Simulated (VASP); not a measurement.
## LaCu3Ru4O12 with r2SCAN: from relaxation to properties

Wanted: the relaxed cell of LaCu3Ru4O12 and its properties. The steps: relaxing cell and atoms (r2SCAN), second relaxation, single point with fields (r2SCAN), band structure (r2SCAN), density of states (r2SCAN), volume scan with r2SCAN and fit for r2SCAN. The start is a computed cell from the Materials Project.

Main program and level: VASP 6.6.1; r2SCAN, no spin polarisation; plane waves and PAW (La, Cu, Ru_pv, O).

### Step 1. Set-up

Before any relaxation, the start is as follows. It takes space group Im-3 (No. 204, cubic). The conventional cell has a = 7.545 Å, b = 7.545 Å, c = 7.545 Å, α = 90.00°, β = 90.00°, γ = 90.00°. Nearest to La lie 12 O at 2.65 Å. Cu has 4 O at 1.96 Å nearest. Nearest to Ru lie 6 O at 2.02 Å. Nearest to O lie 1 Cu at 1.96 Å and 2 Ru at 2.02 Å and 1 La at 2.65 Å. Farther neighbours and most contacts between anions are not listed.

### Step 2. Relaxing cell and atoms (r2SCAN)

The start need not lie at this functional's minimum. ISIF = 3 frees volume, shape and positions, and EDIFFG sets the threshold on forces and stress at which the search stops. r2SCAN adds the kinetic-energy density, costs more than a GGA and is run with LASPH.

File INCAR:

```
SYSTEM = LaCu3Ru4O12
PREC = Accurate
ENCUT = 520
EDIFF = 1E-06
NELM = 100
ISMEAR = 0
SIGMA = 0.05
LREAL = .FALSE.
ALGO = Normal
METAGGA = R2SCAN
LASPH = .TRUE.
NBANDS = 106
LORBIT = 11
LWAVE = .FALSE.
LCHARG = .FALSE.
KPAR = 8
IBRION = 2
NSW = 60
ISIF = 3
EDIFFG = -0.01
```

File POSCAR:

```
LaCu3Ru4O12
1.0
   -3.7727140000      3.7727140000      3.7727140000
    3.7727140000     -3.7727140000      3.7727140000
    3.7727140000      3.7727140000     -3.7727140000
La Cu Ru O
1 3 4 12
Direct
    0.0000000000      0.0000000000      0.0000000000
    0.0000000000      0.5000000000      0.5000000000
    0.5000000000      0.5000000000      0.0000000000
    0.5000000000      0.0000000000      0.5000000000
    0.5000000000      0.5000000000      0.5000000000
    0.5000000000      0.0000000000      0.0000000000
    0.0000000000      0.0000000000      0.5000000000
    0.0000000000      0.5000000000      0.0000000000
    0.1727290000      0.3061400000      0.4788690000
    0.8665890000      0.1727290000      0.6938600000
    0.3061400000      0.1334110000      0.8272710000
    0.6938600000      0.8665890000      0.1727290000
    0.1334110000      0.8272710000      0.3061400000
    0.8272710000      0.3061400000      0.1334110000
    0.8272710000      0.6938600000      0.5211310000
    0.3061400000      0.4788690000      0.1727290000
    0.1727290000      0.6938600000      0.8665890000
    0.4788690000      0.1727290000      0.3061400000
    0.6938600000      0.5211310000      0.8272710000
    0.5211310000      0.8272710000      0.6938600000
```

File KPOINTS:

```
Automatic mesh
0
Gamma
4 4 4
0 0 0
```

PAW data sets: La, Cu, Ru_pv and O (PBE family, release 64).

Command:

```sh
mpirun -np 8 vasp_std
```

What it wrote:

```text
[banner, memory and clock lines left out]
running    8 mpi-ranks, on    1 nodes
 distrk:  each k-point on    1 cores,    8 groups
 distr:  one band on    1 cores,    1 groups

 POSCAR found type information on POSCAR LaCuRuO
 POSCAR found :  4 types and      20 ions
|                                                                             |
|           W    W    AA    RRRRR   N    N  II  N    N   GGGG   !!!           |
|           W    W   A  A   R    R  NN   N  II  NN   N  G    G  !!!           |
|           W    W  A    A  R    R  N N  N  II  N N  N  G       !!!           |
|           W WW W  AAAAAA  RRRRR   N  N N  II  N  N N  G  GGG   !            |
|           WW  WW  A    A  R   R   N   NN  II  N   NN  G    G                |
|           W    W  A    A  R    R  N    N  II  N    N   GGGG   !!!           |
|                                                                             |
|     For optimal performance we recommend to set                             |
|       NCORE = 2 up to number-of-cores-per-socket                            |
|     NCORE specifies how many cores store one orbital (NPAR=cpu/NCORE).      |
|     This setting can greatly improve the performance of VASP for DFT.       |
|     The default, NCORE=1 might be grossly inefficient on modern             |
|     multi-core architectures or massively parallel machines. Do your        |
|     Unfortunately you need to use the default for GW and RPA                |
|     calculations (for HF NCORE is supported but not extensively tested      |
|     yet).                                                                   |
|                                                                             |

|                                                                             |
|               ----> ADVICE to this user running VASP <----                  |
|                                                                             |
|     You have a (more or less) 'large supercell' and for larger cells it     |
|     might be more efficient to use real-space projection operators.         |
|     Therefore, try LREAL= Auto in the INCAR file.                           |
|     Mind: For very accurate calculation, you might also keep the            |
|     reciprocal projection scheme (i.e. LREAL=.FALSE.).                      |
|                                                                             |

|                                                                             |
|               ----> ADVICE to this user running VASP <----                  |
|                                                                             |
|     You enforced a specific xc type in the INCAR file but a different       |
|     [... a line on the potential file left out ...]
|     I HOPE YOU KNOW WHAT YOU ARE DOING!                                     |
|                                                                             |

 LDA part: xc-table for (None), standard interpolation
 POSCAR, INCAR and KPOINTS ok, starting setup
 FFT: planning ... GRIDC
 FFT: planning ... GRID_SOFT
 FFT: planning ... GRID
 WAVECAR not read
 entering main loop
       N       E                     dE             d eps       ncg     rms          rms(c)
DAV:   1     0.249030970724E+04    0.24903E+04   -0.81992E+04  2032   0.239E+03
DAV:   2     0.248311927649E+03   -0.22420E+04   -0.20863E+04  1712   0.666E+02
DAV:   3    -0.257206104591E+03   -0.50552E+03   -0.46050E+03  1992   0.277E+02
DAV:   4    -0.340897460462E+03   -0.83691E+02   -0.74890E+02  2596   0.112E+02
DAV:   5    -0.347742075372E+03   -0.68446E+01   -0.64878E+01  2992   0.346E+01    0.705E+01
DAV:   6    -0.294171345687E+03    0.53571E+02   -0.41323E+02  2504   0.238E+02    0.349E+01
DAV:   7    -0.262817394086E+03    0.31354E+02   -0.14686E+02  2656   0.113E+02    0.224E+01
DAV:   8    -0.262566186710E+03    0.25121E+00   -0.24223E+01  2792   0.399E+01    0.154E+01
DAV:   9    -0.271408840263E+03   -0.88427E+01   -0.15905E+01  2752   0.615E+01    0.382E+01
DAV:  10    -0.262323378396E+03    0.90855E+01   -0.17949E+01  2616   0.529E+01    0.331E+00
DAV:  11    -0.262804099213E+03   -0.48072E+00   -0.15018E+00  2536   0.742E+00    0.399E+00
DAV:  12    -0.262690406169E+03    0.11369E+00   -0.13943E-01  3024   0.463E+00    0.223E+00
DAV:  13    -0.262660368038E+03    0.30038E-01   -0.55604E-02  2920   0.264E+00    0.114E+00
DAV:  14    -0.262655179102E+03    0.51889E-02   -0.71488E-03  3032   0.836E-01    0.792E-01
DAV:  15    -0.262652665557E+03    0.25135E-02   -0.36211E-03  2560   0.806E-01    0.758E-01
DAV:  16    -0.262647302009E+03    0.53635E-02   -0.67137E-03  2856   0.129E+00    0.185E-01
DAV:  17    -0.262647824812E+03   -0.52280E-03   -0.15409E-03  2552   0.174E-01    0.155E-01
DAV:  18    -0.262647615259E+03    0.20955E-03   -0.15176E-04  2840   0.189E-01    0.972E-02
DAV:  19    -0.262647653570E+03   -0.38311E-04   -0.15541E-04  2680   0.132E-01    0.138E-01
DAV:  20    -0.262647565351E+03    0.88219E-04   -0.68458E-05  2902   0.750E-02    0.103E-01
DAV:  21    -0.262647548445E+03    0.16906E-04   -0.11167E-05  2370   0.274E-02    0.869E-02
DAV:  22    -0.262647512443E+03    0.36002E-04   -0.21084E-05  2254   0.592E-02    0.544E-02
DAV:  23    -0.262647495860E+03    0.16583E-04   -0.26797E-05  2426   0.593E-02    0.273E-02
DAV:  24    -0.262647497326E+03   -0.14664E-05   -0.68073E-06  1430   0.147E-02    0.210E-02
DAV:  25    -0.262647495672E+03    0.16538E-05   -0.18658E-06  1162   0.131E-02    0.152E-02
DAV:  26    -0.262647496143E+03   -0.47033E-06   -0.27853E-06  1200   0.100E-02
   1 F= -.26264750E+03 E0= -.26263013E+03  d E =-.262647E+03
 curvature:   0.00 expect dE= 0.000E+00 dE for cont linesearch  0.000E+00
 trial: gam= 0.00000 g(F)=  0.119E-02 g(S)=  0.709E+00 ort = 0.000E+00 (trialstep = 0.100E+01)
 search vector abs. value=  0.710E+00
 bond charge predicted
       N       E                     dE             d eps       ncg     rms          rms(c)
DAV:   1    -0.271563788010E+03   -0.89163E+01   -0.21802E+02  2224   0.992E+01    0.277E+01
DAV:   2    -0.266869021417E+03    0.46948E+01   -0.47753E+01  2518   0.792E+01    0.153E+01
DAV:   3    -0.264700355117E+03    0.21687E+01   -0.21068E+01  2344   0.105E+02    0.165E+01
DAV:   4    -0.262495349744E+03    0.22050E+01   -0.65294E+00  2602   0.278E+01    0.375E+00
DAV:   5    -0.262558403485E+03   -0.63054E-01   -0.53876E-01  2788   0.459E+00    0.123E+00
DAV:   6    -0.262561335983E+03   -0.29325E-02   -0.82101E-02  2652   0.194E+00    0.841E-01
DAV:   7    -0.262569168418E+03   -0.78324E-02   -0.11602E-01  2662   0.198E+00    0.350E-01
DAV:   8    -0.262559840436E+03    0.93280E-02   -0.92297E-02  2438   0.120E+00    0.243E-01
DAV:   9    -0.262560464654E+03   -0.62422E-03   -0.91090E-03  3022   0.485E-01    0.128E-01
DAV:  10    -0.262560514698E+03   -0.50044E-04   -0.73356E-04  2744   0.254E-01    0.913E-02
DAV:  11    -0.262560596036E+03   -0.81338E-04   -0.44089E-04  2768   0.198E-01    0.617E-02
DAV:  12    -0.262560523501E+03    0.72535E-04   -0.12945E-04  2406   0.127E-01    0.351E-02
DAV:  13    -0.262560286057E+03    0.23744E-03   -0.24198E-05  2718   0.265E-02    0.265E-02
DAV:  14    -0.262560304619E+03   -0.18563E-04   -0.10234E-05  1888   0.121E-02    0.264E-02
DAV:  15    -0.262560329318E+03   -0.24699E-04   -0.22098E-05  1976   0.109E-02    0.236E-02
DAV:  16    -0.262560351248E+03   -0.21930E-04   -0.25692E-05  2044   0.965E-03    0.188E-02
DAV:  17    -0.262560355512E+03   -0.42632E-05   -0.21293E-06  1388   0.491E-03    0.172E-02
DAV:  18    -0.262560376491E+03   -0.20980E-04   -0.97959E-05  2132   0.260E-02    0.251E-03
DAV:  19    -0.262560378408E+03   -0.19167E-05   -0.68501E-06  1928   0.838E-03    0.164E-03
DAV:  20    -0.262560378738E+03   -0.33050E-06   -0.13561E-06  1162   0.421E-03
   2 F= -.26256038E+03 E0= -.26254641E+03  d E =0.871174E-01
[...]
3 F= -.26281574E+03 E0= -.26280003E+03  d E =-.168247E+00
[...]
4 F= -.26281572E+03 E0= -.26280004E+03  d E =-.168221E+00
[...]
5 F= -.26282162E+03 E0= -.26280590E+03  d E =-.590635E-02
[...]
6 F= -.26282391E+03 E0= -.26280815E+03  d E =-.818776E-02
[...]
7 F= -.26282383E+03 E0= -.26280801E+03  d E =0.765910E-04
 trial-energy change:    0.000077  1 .order    0.000085   -0.000402    0.000572
 step:   0.4629(harm=  0.4485)  dis= 0.00021  next Energy=  -262.823991 (dE=-0.861E-04)
 bond charge predicted
       N       E                     dE             d eps       ncg     rms          rms(c)
DAV:   1    -0.262825458194E+03   -0.16287E-02   -0.43169E-02  2160   0.135E+00    0.325E-01
DAV:   2    -0.262824708536E+03    0.74966E-03   -0.74576E-03  2394   0.115E+00    0.264E-01
DAV:   3    -0.262824552129E+03    0.15641E-03   -0.41887E-03  2546   0.108E+00    0.298E-01
DAV:   4    -0.262824032784E+03    0.51935E-03   -0.10308E-03  2536   0.364E-01    0.109E-01
DAV:   5    -0.262823989333E+03    0.43451E-04   -0.14053E-04  2660   0.145E-01    0.296E-02
DAV:   6    -0.262823983925E+03    0.54078E-05   -0.42778E-05  2662   0.306E-02    0.151E-02
DAV:   7    -0.262823982696E+03    0.12295E-05   -0.52466E-06  1768   0.128E-02    0.309E-03
DAV:   8    -0.262823981948E+03    0.74709E-06   -0.10520E-06  1030   0.797E-03
   8 F= -.26282398E+03 E0= -.26280820E+03  d E =-.766689E-04
 curvature:  -0.22 expect dE=-0.107E-04 dE for cont linesearch -0.370E-06
 trial: gam= 0.19306 g(F)=  0.327E-04 g(S)=  0.151E-04 ort =-0.247E-04 (trialstep = 0.963E+00)
 search vector abs. value=  0.520E-04
 reached required accuracy - stopping structural energy minimisation
```

Wall time 24 min (8 MPI ranks of AMD EPYC 7R43, shared host); peak memory 4.1 GiB; 3.2 h of CPU time.

Lines that name or quote the potential files are left out of all logs, and their timing lines are given in words.

(Part 1 of 8 ends here.)

[Lines on the potential files, build, host, timing and source positions are cut from VASP's logs without a mark.]

[Logs are printed without paths, hosts, clocks, repeated set-up lines and the standing remarks that a program may print on its own settings, such as how far it seeks lower states.]

[Hosts, paths, dates, database ids (printed as entryN), source tags and the programs' standing remarks are cut or masked in the printed files.]

[A measured line is paired with the nearest computed mode of its activity, which favours agreement.]

[In band tables of VASP the shares of atoms and orbitals are scaled to a sum of 1 inside the atoms' spheres.]
